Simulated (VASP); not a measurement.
Input:

```xyz
5
Lattice="4.2139 0.0000 0.0000 0.0000 4.2139 0.0000 0.0000 0.0000 4.2139" Properties=species:S:1:pos:R:3 pbc="T T T"
Ba     0.0000     0.0000     0.0000
Zr     2.1070     2.1070     2.1070
O      2.1070     0.0000     2.1070
O      0.0000     2.1070     2.1070
O      2.1070     2.1070     0.0000
```

Calculation: r2SCAN meta-GGA, VASP's PBE PAW potentials (set 64) (plane waves; VASP 6.6.1). Settings: 520 eV cut-off, 6×6×6 Γ-centred mesh, tetrahedra with Blöchl corrections, potentials Ba_sv Zr_sv O.

### Question
The job: BaZrO3 (cubic perovskite), 5 atoms, r2SCAN, static run, 520 eV, 6×6×6 Γ-centred mesh, plus bands along six high-symmetry lines of 10 k-points each in the same job. Roughly how much core time does it take on a busy server core?

### Answer
About 2 core-minutes (one run on a shared machine, a rough figure). It had 20 irreducible k-points on the mesh besides those on the band lines, 24 bands, up to 2040 plane waves and 32 electronic steps.

The compound is BaZrO3 in the cubic perovskite structure. It was relaxed first.
